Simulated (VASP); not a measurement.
Write the native input for VASP 6.6.1 that does the following.

| Item | Value |
| --- | --- |
| Task | single point |
| Functional | PBEsol |
| Potentials or basis | VASP PAW PBE potentials, release 64 (C, S, H) |
| Cutoff | 400 eV |
| k mesh | 1 × 1 × 1 |
| Occupations | gaussian, width 0.01 eV |
| Spin | no spin polarisation |
| Further INCAR settings | ALGO = Normal; EDIFF = 1e-06; NBANDS = 23; ISYM = 0 |

The structure of C4SH4 lies in POSCAR:

```
H4C4S                                   
1.0
   14.6568420615      0.0000000000      0.0000000000
    0.0000000000     15.1568420615      0.0000000000
    0.0000000000      0.0000000000     15.6568420615
  C               S               H             
     4     1     4
Selective dynamics
Direct
     0.5057938058999980    0.5069026910000005    0.5631214570000012   F   F   F
     0.4586770676254857    0.4510265589835574    0.5049505989263923   T   T   T
     0.4733365633051830    0.4743542444996555    0.4211234438815576   T   T   T
     0.5552553432598213    0.5714943980724055    0.5224175767441773   T   T   T
     0.5442514744483123    0.5640146517398367    0.4136095108973717   T   T   T
     0.5033387435848701    0.4997669342981055    0.6323567003403293   T   T   T
     0.4157047396401132    0.3958463685851026    0.5241017872773449   T   T   T
     0.4463569842203433    0.4437739722744350    0.3636844048469060   T   T   T
     0.5973254357549036    0.6227872390220651    0.5506576808914280   T   T   T
```

These files were run (other wordings do the same):

INCAR

```
ALGO = Normal
EDIFF = 1E-6
ENCUT = 400
GGA = PS
ISIF = 2
ISMEAR = 0
ISYM = 0
LASPH = True
LCHARG = False
LREAL = False
LWAVE = False
NBANDS = 23
NELM = 80
PREC = Accurate
SIGMA = 0.01
```

KPOINTS

```
k-points
0
Gamma
  1 1 1
```

Potentials or basis: VASP PAW PBE potentials, release 64 (C, S, H).

The run is started by

```sh
$ cat potpaw_PBE.64/C/POTCAR potpaw_PBE.64/S/POTCAR potpaw_PBE.64/H/POTCAR > POTCAR
$ mpirun -np 4 vasp_gam > vasp.out
```

Results of the run:

```yaml
Largest_force: 0.324 eV/Å
Gap_between_the_frontier_levels: 4.51 eV
```

Caveat: the PAW data sets were made with another functional, which shifts forces and pressure a little.

Run time: 72 s on 4 MPI ranks on Intel(R) Xeon(R) Platinum 8559C (Emerald Rapids) (shared host), peak memory 0.63 GiB a rank.
